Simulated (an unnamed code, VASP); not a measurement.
# Ni (100): VASP beside the unnamed code

One calculation is typed for both programs; each brings its own data sets. How far apart do they land? Of the first pair: The structure shown is the start of the unnamed-code relaxation below; VASP solves that cell, so the two are compared at the walk's first step.

Method: plane waves, with VASP 6.6.1 beside it; PBEsol, in the unnamed code.

## Step 1: Starting point

The cell holds 4 atoms: 4 Ni. Its edges and angles: a = 2.489 Å, b = 2.489 Å, c = 23.280 Å, α = 90.0°, β = 90.0°, γ = 90.0°. Vacuum lies along c.

Structure file:

```cif
data_structure
_symmetry_space_group_name_H-M 'P 1'
_symmetry_Int_Tables_number 1
_cell_length_a 2.4890
_cell_length_b 2.4890
_cell_length_c 23.2800
_cell_angle_alpha 90.000
_cell_angle_beta 90.000
_cell_angle_gamma 90.000
_cell_volume 144.22
loop_
_atom_site_label
_atom_site_type_symbol
_atom_site_fract_x
_atom_site_fract_y
_atom_site_fract_z
_atom_site_occupancy
Ni1 Ni 0.50000 0.50000 0.38660 1
Ni2 Ni 0.00000 0.00000 0.46220 1
Ni3 Ni 0.50000 0.50000 0.53780 1
Ni4 Ni 0.00000 0.00000 0.61340 1
```

## Step 2: unnamed code: relaxation, PBEsol

The unnamed code runs on its default PAW (the set named soft_2) files.

The two programs are compared at the cell with which this relaxation starts, whose forces are those of its first step.

Input file input.yaml:

```yaml
crystal:
  lattice:
    - [2.4890158698, 0.0, 0.0]
    - [0.0, 2.4890158698, 0.0]
    - [0.0, 0.0, 23.28]
  atoms:
    - { symbol: Ni, position: [0.5, 0.5, 0.3865979381], spin: 0.7 }
    - { symbol: Ni, position: [0.0, 0.0, 0.4621993127], spin: 0.7 }
    - { symbol: Ni, position: [0.5, 0.5, 0.5378006873], spin: 0.7 }
    - { symbol: Ni, position: [0.0, 0.0, 0.6134020619], spin: 0.7 }
magnetization:
  spin_polarized: true
kpoints:
  mp_grid: { grid: [12, 12, 1] }
hamiltonian:
  xc: pbesol
scf:
  occupations: { method: fermi_dirac, width: 0.1 }
  convergence: { dr2_threshold: 1.0e-08 }
efield:
  axis: 3
  dipole_correction: true
  ramp_position: 0.97
  ramp_width: 0.06
relax:
  f_tol: 0.02
  max_steps: 60
  constraints: [{ sites: [0, 1] }]
output:
  write_potential: true
  write_density: true
  volumetric_format: npy
```

The run is started by

```
dft run input.yaml --threads 4 --pin off --max-ram 12288MiB --backend cpu --events-out ev --progress --plain --runs-dir out
```

Numbers of over 12 decimals in the logs are rounded to 6 here.

Output:

```text
Engine: dft, aarch64-unknown-linux-gnu
Pseudopotentials: kind: paw
Pseudopotential: Ni, paw, valence charge 18, recommended cutoff 420 eV (normal), Ni.paw
Functional definition: PBEsol
  exchange = pbesol_x
  correlation = pbesol_c
Crystal: 4 atoms, lattice volume = 144.224 Å³
Basis set: ecut = 420 eV, 2797 PW (Γ), exchange–correlation on 36×36×320 points (8 copies of the dense FFT grid, shifted against one another)
Bands: 45, of which v1, the nominal top of the filled ones, is band 36 counted from 1 (35 counted from 0)
Symmetry: 8 space group operations
k-points: 28 of 144
Non-local potential: Ni, projectors of the file, l = 0: 3, l = 1: 2, l = 2: 3, l = 3: 1
PAW form: soft (Blöchl's): semilocal exchange-correlation on the pseudo side does not see the compensation charge
PAW frozen core: Ni, regenerated for the run's functional, and the local potential with it (the file was generated under x = pbe(κ = 0.804, μ = 0.219515), c = pbe(β = 0.066725))
PAW one-centre angular grid: Ni, 590 points (default); XC on 64 Gauss nodes
Initial density: superposition of atomic densities (neutral atoms: chi_scale 0, normalization atom)
Starting moments: Σ|m| = 2.8 μB on 4 of 4 sites
Initial wavefunctions: pseudopotential atomic-orbital guess
Functional: x = pbesol(κ = 0.804, μ = 0.123457), c = pbesol(β = 0.046)
SCF iter   1: F=—  HF=-23214.339616 eV  |F-HF|=—  |Δ(HF+E_count)|=         —  Δρ=2.78e-2 (↑1.31e-2 ↓2.78e-2)  dr2=3.99e0  dr2_m=2.39e-1  M=2.995 μB ∫|m|=3.117 μB  β_m=1.00  ethr=3.10e-3  p=-0.000 e·Å  D=-6.64e-14 V/Å  ΔV_dip=0.00 eV  dr2_dipole=1.44e-9  V_vac-E_F(+/−)=7.18/7.18 eV  ⟨swp⟩=12.3  Hψ=13439  notcnv=0  defer=21
Mixer restart at iter 1: flushing history
efield: sawtooth ramp at fractional position 0.9700 (set: `efield.ramp_position`, or a place that a band, a saddle search or an elastic batch's reference lends), width 0.0600; the density the first Hamiltonian is built on has a dipole p = -0.000 e·Å; the dipole correction subtracts the counter field D = -6.64e-14 V/Å, which shifts the + side's vacuum level by +0.00 eV against the − side's; the planar-averaged density in the ramp window peaks in size at 2.1e-5 e/Å³
preconditioner: auto → LDOS  [metal: Δε(μ)=0.011 eV  Ē_g=6.968 eV  σ=0.100 eV  W_gap=0.03  n_scr=18 (ndim 8)  ℏωp=19.6 eV  f_vac=0.627  D(μ)=8.48/eV (n_scr^D=84)]
spin=Collinear: LDOS preconditioning applied to the charge; magnetization (m = ρ↑ − ρ↓) channel mixes plain (no charge-response kernel on spin).
SCF iter   2: F=—  HF=-23214.575968 eV  |F-HF|=—  |Δ(HF+E_count)|=   2.36e-1  Δρ=1.29e-2 (↑1.29e-2 ↓9.56e-3)  dr2=7.23e-1  dr2_m=6.82e-3  M=2.952 μB ∫|m|=3.204 μB  β_m=0.32  ethr=3.10e-3  p=-0.001 e·Å  D=-6.71e-4 V/Å  ΔV_dip=0.02 eV  dr2_dipole=6.80e-4  V_vac-E_F(+/−)=6.35/6.33 eV  ⟨swp⟩=2.6  Hψ=4472  notcnv=0  defer=71
density mixer auto → msr1: a metal under ldos (density of states about μ 3.98 of a free-electron gas's, 18 screened modes)
SCF iter   3: F=—  HF=-23215.968312 eV  |F-HF|=—  |Δ(HF+E_count)|=    1.39e0  Δρ=6.00e-3 (↑6.00e-3 ↓4.54e-3)  dr2=1.66e-1  dr2_m=4.90e-3  M=2.950 μB ∫|m|=3.219 μB  β_m=0.48  ethr=1.00e-3  p=0.000 e·Å  D=2.18e-5 V/Å  ΔV_dip=-0.00 eV  dr2_dipole=4.85e-4  V_vac-E_F(+/−)=5.91/5.91 eV  ⟨swp⟩=2.8  Hψ=4216  notcnv=0  defer=71
SCF iter   4: F=—  HF=-23217.420020 eV  |F-HF|=—  |Δ(HF+E_count)|=         —  Δρ=5.52e-3 (↑5.52e-3 ↓4.63e-3)  dr2=9.45e-2  dr2_m=3.05e-3  M=2.917 μB ∫|m|=3.244 μB  β_m=0.48  ethr=2.30e-4  p=0.000 e·Å  D=3.59e-4 V/Å  ΔV_dip=-0.01 eV  dr2_dipole=3.04e-4  V_vac-E_F(+/−)=5.39/5.40 eV  ⟨swp⟩=3.4  Hψ=4749  notcnv=0  defer=72
SCF iter   5: F=—  HF=-23217.750355 eV  |F-HF|=—  |Δ(HF+E_count)|=   3.30e-1  Δρ=4.04e-3 (↑1.92e-3 ↓4.04e-3)  dr2=3.38e-2  dr2_m=2.91e-3  M=2.838 μB ∫|m|=3.176 μB  β_m=0.74  ethr=1.31e-4  p=0.000 e·Å  D=4.80e-4 V/Å  ΔV_dip=-0.01 eV  dr2_dipole=7.73e-6  V_vac-E_F(+/−)=5.22/5.23 eV  ⟨swp⟩=2.3  Hψ=4104  notcnv=0  defer=81
SCF iter   6: F=—  HF=-23217.843585 eV  |F-HF|=—  |Δ(HF+E_count)|=   9.32e-2  Δρ=3.04e-3 (↑1.32e-3 ↓3.04e-3)  dr2=1.67e-2  dr2_m=1.29e-3  M=2.762 μB ∫|m|=3.106 μB  β_m=0.87  ethr=4.70e-5  p=-0.000 e·Å  D=-2.91e-5 V/Å  ΔV_dip=0.00 eV  dr2_dipole=1.37e-5  V_vac-E_F(+/−)=5.09/5.08 eV  ⟨swp⟩=2.0  Hψ=4148  notcnv=0  defer=90
SCF iter   7: F=—  HF=-23217.844991 eV  |F-HF|=—  |Δ(HF+E_count)|=   1.41e-3  Δρ=1.70e-3 (↑1.46e-3 ↓1.70e-3)  dr2=8.81e-3  dr2_m=1.05e-4  M=2.756 μB ∫|m|=3.103 μB  β_m=0.65  ethr=2.32e-5  p=0.000 e·Å  D=3.49e-4 V/Å  ΔV_dip=-0.01 eV  dr2_dipole=9.08e-5  V_vac-E_F(+/−)=4.99/5.00 eV  ⟨swp⟩=2.2  Hψ=4553  notcnv=0  defer=98
SCF iter   8: F=—  HF=-23217.842891 eV  |F-HF|=—  |Δ(HF+E_count)|=   2.10e-3  Δρ=4.22e-4 (↑1.74e-4 ↓4.22e-4)  dr2=1.54e-4  dr2_m=9.78e-5  M=2.755 μB ∫|m|=3.101 μB  β_m=0.80  ethr=1.22e-5  p=-0.000 e·Å  D=-1.42e-5 V/Å  ΔV_dip=0.00 eV  dr2_dipole=3.29e-9  V_vac-E_F(+/−)=5.02/5.02 eV  ⟨swp⟩=2.0  Hψ=3911  notcnv=0  defer=97
[...]
SCF iter   6: F=—  HF=-23217.896053 eV  |F-HF|=—  |Δ(HF+E_count)|=   3.63e-6  Δρ=4.23e-5 (↑4.23e-5 ↓2.46e-5)  dr2=4.40e-6  dr2_m=7.29e-7  M=2.723 μB ∫|m|=3.061 μB  β_m=0.60  ethr=5.64e-9  p=0.000 e·Å  D=3.97e-6 V/Å  ΔV_dip=-0.00 eV  dr2_dipole=9.85e-7  V_vac-E_F(+/−)=4.99/4.99 eV  ⟨swp⟩=2.4  Hψ=4610  notcnv=0  defer=101
SCF iter   7: F=—  HF=-23217.896053 eV  |F-HF|=—  |Δ(HF+E_count)|=   4.10e-7  Δρ=1.80e-5 (↑1.40e-5 ↓1.80e-5)  dr2=8.80e-7  dr2_m=1.34e-7  M=2.722 μB ∫|m|=3.060 μB  β_m=0.56  ethr=5.64e-9  p=-0.000 e·Å  D=-7.58e-5 V/Å  ΔV_dip=0.00 eV  dr2_dipole=1.21e-7  V_vac-E_F(+/−)=4.99/4.99 eV  ⟨swp⟩=2.6  Hψ=4572  notcnv=0  defer=101
SCF iter   8: F=—  HF=-23217.896053 eV  |F-HF|=—  |Δ(HF+E_count)|=   2.33e-8  Δρ=7.15e-6 (↑7.15e-6 ↓4.84e-6)  dr2=1.15e-7  dr2_m=3.14e-8  M=2.722 μB ∫|m|=3.060 μB  β_m=0.65  ethr=1.22e-9  p=-0.000 e·Å  D=-7.68e-5 V/Å  ΔV_dip=0.00 eV  dr2_dipole=2.44e-8  V_vac-E_F(+/−)=4.99/4.99 eV  ⟨swp⟩=2.5  Hψ=4010  notcnv=0  defer=101
SCF iter   9: F=—  HF=-23217.896053 eV  |F-HF|=—  |Δ(HF+E_count)|=   5.69e-8  Δρ=5.07e-6 (↑1.84e-6 ↓5.07e-6)  dr2=3.61e-8  dr2_m=5.64e-9  M=2.722 μB ∫|m|=3.060 μB  β_m=0.60  ethr=1.59e-10  p=-0.000 e·Å  D=-8.28e-5 V/Å  ΔV_dip=0.00 eV  dr2_dipole=1.03e-9  V_vac-E_F(+/−)=5.00/4.99 eV  ⟨swp⟩=2.1  Hψ=3632  notcnv=0  defer=101
SCF iter  10: F=—  HF=-23217.896053 eV  |F-HF|=—  |Δ(HF+E_count)|=  6.48e-10  Δρ=1.38e-6 (↑1.38e-6 ↓1.14e-6)  dr2=3.21e-9  dr2_m=8.11e-10  M=2.722 μB ∫|m|=3.060 μB  β_m=0.61  ethr=5.02e-11  p=-0.000 e·Å  D=-8.26e-5 V/Å  ΔV_dip=0.00 eV  dr2_dipole=1.27e-11  V_vac-E_F(+/−)=5.00/4.99 eV  ⟨swp⟩=2.4  Hψ=4196  notcnv=0  defer=101
SCF iter  11: F=—  HF=-23217.896053 eV  |F-HF|=—  |Δ(HF+E_count)|=   3.97e-9  Δρ=2.72e-6 (↑4.98e-7 ↓2.72e-6)  dr2=1.83e-8  dr2_m=2.37e-9  M=2.722 μB ∫|m|=3.060 μB  β_m=0.73  ethr=4.45e-12  p=-0.000 e·Å  D=-8.09e-5 V/Å  ΔV_dip=0.00 eV  dr2_dipole=2.71e-9  V_vac-E_F(+/−)=5.00/4.99 eV  ⟨swp⟩=2.5  Hψ=4598  notcnv=0  defer=101
SCF iter  12: F=-23217.896053 eV  HF=-23217.896053 eV  |F-HF|=1.58e-9  |Δ(HF+E_count)|=   4.55e-9  Δρ=7.92e-7 (↑4.14e-7 ↓7.92e-7)  dr2=2.08e-9  dr2_m=1.22e-10  M=2.722 μB ∫|m|=3.060 μB  ethr=4.45e-12  p=-0.000 e·Å  D=-7.89e-5 V/Å  ΔV_dip=0.00 eV  dr2_dipole=3.73e-10  V_vac-E_F(+/−)=5.00/4.99 eV  ⟨swp⟩=6.7  Hψ=15786  notcnv=0
SCF 5 converged in 12 iterations: F = -23217.896053 eV  dr2 = 2.08e-9
relax step   5: F+E_penalty+E_count = -23217.89605327 eV  Δ(F+E_penalty+E_count) = -2.806e-4 eV  max|allowed force component| = 3.000e-3 eV/Å  Δτ_max = 0.0103 Å  (12 SCF iters, accepted)
NSCF: frozen V_eff on 28 k-points
the band table was solved once a step of the walk had ended and its energy, with any forces and stress, was formed, with the checks that follow a solve (14298 applications of the Hamiltonian). They found nothing against the state; the energy, forces and stress were not computed again (output.eigenvalues in the input reference)
WARN: The output density's exchange-correlation potential varies sharply where the density is thin. Do not read a vacuum level from v_tot or v_xc, or from such a field of the output density. On a cell that repeats whose density bears no net charge and no dipole along the vacuum's axis use v_es (v_loc + v_h of the components); under efield.dipole_correction with no amplitude use v_es + v_field, which holds any externa [...]
SCF converged after 12 iterations
Magnetization: 2.7223 μB (37.3612 up, 34.6388 down)
Absolute magnetization: 3.0628 μB (∫|ρ↑−ρ↓|, with the PAW one-centre terms)
Spin contamination: 0.0342 ħ² per cell (⟨S²⟩ above its minimum at these occupations)
Per-site moments (μB) at R_I (Å): [(0.755316, 1.026719), (0.683025, 1.014075), (0.686648, 0.990541), (0.745418, 0.990541)]
Free energy (F): -23217.896053 eV
Harris-Foulkes:  -23217.896053 eV  (|F-HF|=1.58e-9)
Internal energy: -23217.656786 eV  (E = F + TS)
E sigma→0 (E₀):  -23217.776420 eV
Entropy (-TS):   -0.239267 eV (-59.817 meV/atom)
Fermi energy:    2.005402 eV
Dipole field:    D = -0.000048 V/Å  (p = -0.000039 e·Å, saw-weighted, corrected)
Work function:   Φ+ = 4.9947 eV   Φ− = 4.9936 eV
Levels:          The Fermi level and band energies are counted from a zero that moves with the ramp; work functions are not
--- Per-component energies (eV) ---
  E_band       = -2283.220959
  E_kinetic    = 1127.844228
  E_local      = -163213.951089  (includes V_loc(G=0)·N_el)
  E_nonlocal   = 2553.338405
  E_hartree    = 79892.283863
  E_xc         = -334.126175
  E_vxc        = -432.240545  (∫ρ·V_xc dr)
  E_paw        = -6384.765513  (= ΣΔE_a)
  E_vpaw       = -2102.778454  (= ΣTr[D̂ρ^β])
  E_aug_tail   = 0.002095  (compensation charges beyond the density's cutoff)
  E_efield     = 0.000000  (sawtooth field / dipole correction)
  E_vefield    = -0.000186  (∫n·V_field dr)
  E_ewald      = 63140.928244
  E_core_change = 0.789155  (= ΣΔE_core)
  E_smearing   = -0.239267  (= −TS)
  E_closure    = 0.000000  (closes the sum)
  Σ components = -23217.896053   (vs F -23217.896053, Δ=0.00e0)
--- Forces (eV/Å), atoms counted from 1 ---
  atom   1  Ni     0.00000000     0.00000000     0.67141913
  atom   2  Ni    -0.00000000     0.00000000    -0.67027439
  atom   3  Ni    -0.00000000     0.00000000    -0.00299975
  atom   4  Ni    -0.00000000     0.00000000     0.00183204
  max |Σ_I F_I| component: 2.30e-5 eV/Å
--- Band table (eV; the first three rows and the last of 56) ---
  k-point 0 ↑: bands = [... 32 lower, 1.0206, 1.0751, 1.0751, 1.3329, 1.4463, 1.4854, 1.4854, 2.1972, ... 5 higher]
  k-point 1 ↑: bands = [... 32 lower, 0.8421, 0.8611, 1.1811, 1.2512, 1.2648, 1.4108, 1.5108, 2.5653, ... 5 higher]
  k-point 2 ↑: bands = [... 32 lower, 0.7062, 0.7666, 1.1464, 1.1751, 1.3305, 1.4067, 1.5124, 3.3038, ... 5 higher]
  k-point 27 ↓: bands = [... 32 lower, 2.2630, 2.3745, 2.6148, 2.6892, 5.3730, 5.3730, 7.9867, 7.9867, ... 5 higher]
--- Relaxed structure (5 steps of the walk, 4 accepted, 0 SCFs on fresh bases) ---
  F+E_penalty+E_count = -23217.89605327 eV   max|allowed force component| = 3.000e-3 eV/Å
  atoms:
    - { symbol: Ni, position: [0.5, 0.5, 0.386598] }
    - { symbol: Ni, position: [0.0, 0.0, 0.4621993127] }
    - { symbol: Ni, position: [0.5, 0.5, 0.535927] }
    - { symbol: Ni, position: [0, 0.0, 0.606099] }
```

Elapsed: 57 s, on 4 threads of Arm Neoverse V2, shared host; peak memory 0.59 GiB.

In the SCF lines HF is the Harris–Foulkes energy and dr2 the Hartree energy of the density residual, in eV; the loop may stop once dr2 is under the threshold and the program's other checks hold. Hψ counts applications of the Hamiltonian.

(Continued in part 2 of 2.)

[Lines on the potential files, build, host, timing and source positions are cut from VASP's logs without a mark.]

[Logs are printed without paths, hosts, clocks, repeated set-up lines and the standing remarks that a program may print on its own settings, such as how far it seeks lower states.]

[Hosts, paths, dates, database ids (printed as entryN), source tags and the programs' standing remarks are cut or masked in the printed files.]

[VASP runs that did not converge can be left out without a line of their own.]
